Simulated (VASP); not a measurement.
G0W0@PBE gap of AlP (zinc blende) on a 4×4×4 Γ-centred mesh, against ENCUTGW, at NBANDS = 192 and NOMEGA = 64; VASP with its GW potentials, 350 eV. The gap is the smallest on this mesh. Fit it as a straight line in ENCUTGW^(−3/2).

```tsv
ENCUTGW	gap (eV)
120	2.254
160	2.305
200	2.327
250	2.335
```

Problem. Fit the rows as the text says and predict the value at 300.

Solution. The intercept is 2.382 eV, which is not the converged gap. The line misses the rows by up to 0.005 and gives 2.350 at 300. The run gave 2.338, -0.012 from the line, so the form doesn't hold here: with NBANDS fixed, the gap levels off sooner than the line does. The form is meant for bands and cutoff raised together.

Left out are failed runs, those that VASP or the mesh makes unfit, and the lowest settings.

The compound is AlP in the zinc blende structure. The cell was not relaxed at this level.
